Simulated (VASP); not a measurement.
# CdC2 (I4/mmm) in VASP: further runs, part 2 of 2

VASP 6.6.1.

**3. Relaxation of cell and atoms, LDA, target pressure 12 GPa, at which the enthalpy is minimised**

This run uses another cell than the first one, of 15.08 Å³/atom, 1.216 times its volume.

Input file INCAR:

```
SYSTEM = CdC2
PREC     = Accurate       ! precision mode
ENCUT    = 600            ! plane-wave cutoff, eV
EDIFF    = 1E-6           ! SCF threshold, eV
ISMEAR   = 0              ! smearing method
SIGMA    = 0.01           ! smearing width, eV
LREAL    = .FALSE.        ! projectors in reciprocal space
LASPH    = .TRUE.         ! aspherical terms in the spheres
NELM     = 100            ! most SCF steps
ALGO     = Fast           ! electronic algorithm
ISIF     = 3              ! what is computed and relaxed
LWAVE    = .FALSE.        ! write WAVECAR
LCHARG   = .FALSE.        ! write CHGCAR
GGA      = CA             ! functional
IBRION   = 2              ! ionic algorithm
NSW      = 80             ! ionic steps
EDIFFG   = -0.001         ! ionic threshold
PSTRESS  = 120.0
```

Input file KPOINTS:

```
regular mesh
0
G
  8 8 8
  0 0 0
```

Input file POSCAR:

```
CdC2
1.0
   -2.0493738123      2.0493738123      2.6934398983
    2.0493738123     -2.0493738123      2.6934398983
    2.0493738123      2.0493738123     -2.6934398983
Cd C
1 2
Direct
    0.0000000000      0.0000000000      0.0000000000
    0.6148719649      0.6148719649      0.0000000000
    0.3851280351      0.3851280351      0.0000000000
```

Potentials or basis: VASP PAW LDA potentials, release 64 (Cd, C).

Run with:

```console
$ cat potpaw_LDA.64/Cd/POTCAR potpaw_LDA.64/C/POTCAR > POTCAR
$ mpirun -np 1 vasp_std > vasp.out
```

OUTCAR:

```text
SYSTEM = CdC2
   PREC = Accurate
   ENCUT = 600
   EDIFF = 1E-6
   ISMEAR = 0
   LREAL = .FALSE.
   LASPH = .TRUE.
   NELM = 100
   ISIF = 3
   GGA = CA
   IBRION = 2
   NSW = 80
   EDIFFG = -0.001
   PSTRESS = 120.0

 ion  position               nearest neighbor table
   1  0.000  0.000  0.000-   2 2.07   3 2.07
   2  0.615  0.615  0.000-   3 1.24   1 2.07
   3  0.385  0.385  0.000-   2 1.24   1 2.07

  LATTYP: Found a body centered tetragonal cell.
 ALAT       =     4.0987476246
 C/A-ratio  =     1.3142745760

  Lattice vectors:

 A1 = (  -2.0493738123,   2.0493738123,   2.6934398983)
 A2 = (   2.0493738123,  -2.0493738123,   2.6934398983)
 A3 = (   2.0493738123,   2.0493738123,  -2.6934398983)

Analysis of symmetry for initial positions (statically):
=====================================================================
 Subroutine PRICEL returns:
 Original cell was already a primitive cell.

 Routine SETGRP: Setting up the symmetry group for a
 body centered tetragonal supercell.

 Subroutine GETGRP returns: Found 16 space group operations
 (whereof 16 operations were pure point group operations)
 out of a pool of 16 trial point group operations.

The static configuration has the point symmetry D_4h.

Analysis of symmetry for dynamics (positions and initial velocities):
=====================================================================
 Subroutine PRICEL returns:
 Original cell was already a primitive cell.

 Routine SETGRP: Setting up the symmetry group for a
 body centered tetragonal supercell.

 Subroutine GETGRP returns: Found 16 space group operations
 (whereof 16 operations were pure point group operations)
 out of a pool of 16 trial point group operations.

The dynamic configuration has the point symmetry D_4h.

 Subroutine INISYM returns: Found 16 space group operations
 (whereof 16 operations are pure point group operations),
 and found     1 'primitive' translations

----------------------------------------------------------------------------------------

                                     Primitive cell

  volume of cell :      45.2491

  direct lattice vectors                    reciprocal lattice vectors
    -2.049373812  2.049373812  2.693439898     0.000000000  0.243976964  0.185636219
     2.049373812 -2.049373812  2.693439898     0.243976964  0.000000000  0.185636219
     2.049373812  2.049373812 -2.693439898     0.243976964  0.243976964  0.000000000

  length of vectors
     3.956574848  3.956574848  3.956574848     0.306570652  0.306570652  0.345035531

  position of ions in fractional coordinates (direct lattice)
     0.000000000  0.000000000  0.000000000
     0.614871965  0.614871965  0.000000000
     0.385128035  0.385128035  0.000000000

  ion indices of the primitive-cell ions
   primitive index   ion index
                 1           1
                 2           2
                 3           3

----------------------------------------------------------------------------------------

 KPOINTS: regular mesh

Automatic generation of k-mesh.
 Grid dimensions read from file:
 generate k-points for:    8    8    8
[... 66 lines left out ...]
   EDIFFG = -.1E-02   stopping-criterion for IOM
   NSW    =     80    number of steps for IOM
   IBRION =      2    ionic relax: 0-MD 1-quasi-New 2-CG
   NFREE  =      1    steps in history (QN), initial steepest desc. (CG)
   ISIF   =      3    stress and relaxation
   ISYM   =      2    0-nonsym 1-usesym 2-fastsym
   POTIM  = 0.5000    time-step for ionic-motion
   TEBEG  =    0.0;   TEEND  =   0.0 temperature during run
   PSTRESS=  120.0 pullay stress
   NELECT =      20.0000    total number of electrons
   NUPDOWN=      -1.0000    fix difference up-down
   EMIN   =  10.00;   EMAX   =-10.00  energy-range for DOS
   EFERMI =   0.00;   METHOD = LEGACY
   ISMEAR =     0;   SIGMA  =   0.01  broadening in eV -4-tet -1-fermi 0-gaus
   EFERMI_NEDOS =   21; number of points for ismear=-14 and -15
   IALGO  =     68    algorithm
   IMIX   =      4    mixing-type and parameters
     AMIX     =   0.40;   BMIX     =  1.00
     AMIX_MAG =   1.60;   BMIX_MAG =  1.00
  volume/ion in A,a.u.               =      15.08       101.79
  Fermi-wavevector in a.u.,A,eV,Ry     =   1.247044  2.356571 21.158659  1.555118
  Thomas-Fermi vector in A             =   2.381194
   LORBIT       =      0    0 simple, 1 ext, 2 COOP (PROOUT), +10 PAW based schemes
   GGA     = CA    functional components
   LHFCALC =     F    Hartree Fock is set to
   AEXX    =    0.0000 exact exchange contribution
   IVDW    =     0    specifies the selected vdW correction
   LEPSILON=     F    determine dielectric tensor
   LRPA    =     F    only Hartree local field effects (RPA)
 conjugate gradient relaxation of ions
 non-spin polarized calculation
 RMM-DIIS sequential band-by-band and
 Gauss-broadening in eV      SIGMA  =   0.01
  energy-cutoff  :      600.00
  volume of cell :       45.25
 maximum number of plane-waves:      1538
   NGX = 15   NGY = 15   NGZ = 15

--------------------------------------- Ionic step        1  -------------------------------------------

 number of electron      20.0000000 magnetization

 Free energy of the ion-electron system (eV)
  ---------------------------------------------------
  ext. energy  EPLUGINS =         0.00000000
  ---------------------------------------------------
  free energy    TOTEN  =       -18.22192941 eV

  energy without entropy =      -18.22192941  energy(sigma->0) =      -18.22192941

------------------------ aborting loop because EDIFF is reached ----------------------------------------

  FORCE on cell =-STRESS in cart. coord.  units (eV):
  Direction    XX          YY          ZZ          XY          YZ          ZX
  --------------------------------------------------------------------------------------
  -------------------------------------------------------------------------------------
  Total       -0.0070324     -0.0070324      0.6821160      0.0000000      0.0000000      0.0000000
  in kB       -0.2490040     -0.2490040     24.1523370      0.0000000      0.0000000      0.0000000
  external PRESSURE =    -112.1152237 kB  Pullay stress =     120.0000000 kB
[... 100 lines left out ...]
  energy  without entropy=      -18.0836851075  energy(sigma->0) =      -18.08368511

  enthalpy is  TOTEN    =       -14.9757356423 eV   P V=        3.1079494653

[... ionic steps 4 to 56 ...]

--------------------------------------- Ionic step       57  -------------------------------------------

 number of electron      20.0000004 magnetization

------------------------ aborting loop because EDIFF is reached ----------------------------------------
[... 73 lines left out ...]
--------------------------------------- Ionic step       59  -------------------------------------------

 number of electron      20.0000004 magnetization

 Free energy of the ion-electron system (eV)
  ---------------------------------------------------
  ext. energy  EPLUGINS =         0.00000000
  ---------------------------------------------------
  free energy    TOTEN  =       -17.99408692 eV

  energy without entropy =      -17.99408692  energy(sigma->0) =      -17.99408692

 E-fermi :   3.0815     XC(G=0): -11.4809

 val. band max:        2.9734629240   @ k =  -0.2500   0.3750   0.2500
 cond. band min:       5.3499292672   @ k =   0.5000   0.5000  -0.0000
 fundamental gap:      2.3764663432
 Fermi energy:         3.0814694376

 k-point     1 :       0.0000    0.0000    0.0000
  band No.  band energies     occupation
      1     -11.9735      2.00000
      2      -5.9525      2.00000
      3      -5.0609      2.00000
      4      -5.0609      2.00000
      5      -4.9215      2.00000
      6      -4.7952      2.00000
      7      -1.8230      2.00000
      8      -0.6334      2.00000
      9       0.7807      2.00000
     10       0.7807      2.00000
     11       7.0487      0.00000
     12       7.0487      0.00000
     13      10.0190      0.00000
     14      13.2759      0.00000
[... 377 lines left out ...]
      1     -11.0929      2.00000
      2      -6.4143      2.00000
      3      -5.2447      2.00000
      4      -5.1868      2.00000
      5      -4.6515      2.00000
      6      -4.6136      2.00000
      7      -2.7259      2.00000
      8      -0.7709      2.00000
      9       0.3052      2.00000
     10       0.6386      2.00000
     11       6.5479      0.00000
     12       6.6397      0.00000
     13       8.5456      0.00000
     14      10.8611      0.00000

 [... further k-points ...]

------------------------ aborting loop because EDIFF is reached ----------------------------------------

  FORCE on cell =-STRESS in cart. coord.  units (eV):
  Direction    XX          YY          ZZ          XY          YZ          ZX
  --------------------------------------------------------------------------------------
  -------------------------------------------------------------------------------------
  Total        2.7964648      2.7964648      2.7949859      0.0000000      0.0000000      0.0000000
  in kB      120.0713710    120.0713710    120.0078738      0.0000000      0.0000000      0.0000000
  external PRESSURE =       0.0502053 kB  Pullay stress =     120.0000000 kB
[... 22 lines left out ...]
  energy  without entropy=      -17.9940869160  energy(sigma->0) =      -17.99408692

  enthalpy is  TOTEN    =       -15.1992843818 eV   P V=        2.7948025342

 reached required accuracy - stopping structural energy minimisation
```

It took 8.2 min on 1 thread of Intel Xeon Platinum 8259CL at 2.50GHz (Skylake/Cascade Lake), shared host; peak memory 0.2 GiB.

Results:

```yaml
Free_energy: -17.9941 eV
Relaxed_volume: 12.44 Å³/atom
Relaxed_cell: a = 3.782 Å, b = 3.782 Å, c = 3.782 Å, α = 121.56°, β = 121.56°, γ = 87.31°
Space_group_after_relaxing_to_0.05_Å: I4/mmm (No. 139)
Energy_change_on_relaxing_the_enthalpy_is_what_falls: +75.9 meV/atom
Ionic_steps: 59
Pressure_after_relaxing: 12.0 GPa
Band_gap_on_the_k_mesh: 2.38 eV, indirect (least direct gap 3.23 eV)
```

The path:
```
step  energy change (eV)  largest force (eV/Å)  pressure (GPa)  volume (Å³)
   1              0.0000                0.0613            0.79        45.25
   3              0.1382                2.2569           12.90        41.50
   5              0.2078                1.2316           13.82        39.46
   7              0.2115                0.5501           12.24        37.64
   9              0.2473                0.4010           12.41        37.08
  11              0.2431                0.0133           12.92        37.12
  13              0.2284                0.0188           11.94        37.31
  15              0.2293                0.0174           12.04        37.30
  17              0.2286                0.0217           11.96        37.30
  19              0.2287                0.0006           11.99        37.30
  21              0.2287                0.0010           12.00        37.30
  23              0.2289                0.0003           12.03        37.30
  25              0.2288                0.0012           12.03        37.30
  27              0.2289                0.0011           12.04        37.30
  29              0.2284                0.0011           12.03        37.31
  31              0.2270                0.0039           11.97        37.33
  33              0.2271                0.0010           11.99        37.32
  35              0.2271                0.0012           11.98        37.32
  37              0.2271                0.0059           11.96        37.32
  39              0.2271                0.0034           11.98        37.32
  41              0.2271                0.0030           11.98        37.32
  43              0.2271                0.0027           11.97        37.32
  45              0.2274                0.0030           11.97        37.32
  47              0.2276                0.0022           11.96        37.32
  49              0.2277                0.0042           11.98        37.32
  51              0.2276                0.0037           11.98        37.32
  53              0.2277                0.0067           12.00        37.32
  55              0.2277                0.0031           11.99        37.32
  57              0.2280                0.0042           12.01        37.31
  59              0.2278                0.0009           12.01        37.31
```

Final structure:
```
CELL_PARAMETERS angstrom
-1.84634 1.84634 2.73652
1.84634 -1.84634 2.73652
1.84634 1.84634 -2.73652
ATOMIC_POSITIONS crystal
Cd 0.00000 0.00000 0.00000
C 0.61334 0.61334 0.00000
C 0.38666 0.38666 0.00000
```

Levels at points of the mesh, in eV from the valence-band top:
| k point | band 8 | band 9 | band 10 | band 11 | band 12 | band 13 |
| --- | --- | --- | --- | --- | --- | --- |
| (0.00, 0.00, 0.00) | -3.61 | -2.19 | -2.19 | 4.08 | 4.08 | 7.05 |
| (0.50, 0.00, 0.00) | -3.70 | -1.64 | -1.26 | 3.09 | 3.76 | 6.31 |
| (0.50, 0.50, 0.00) | -5.37 | -3.15 | -3.15 | 2.38 | 6.01 | 6.72 |
| (0.50, 0.50, 0.50) | -3.90 | -3.90 | -1.57 | 2.99 | 6.63 | 6.63 |

Caveat: the cell is relaxed towards a set pressure, so the enthalpy falls and the energy may rise; the standard files for N, O and F lose accuracy on very short bonds; the volume moved by over 15 % at a fixed basis, so the end points are rough. A k mesh can miss the band edges.
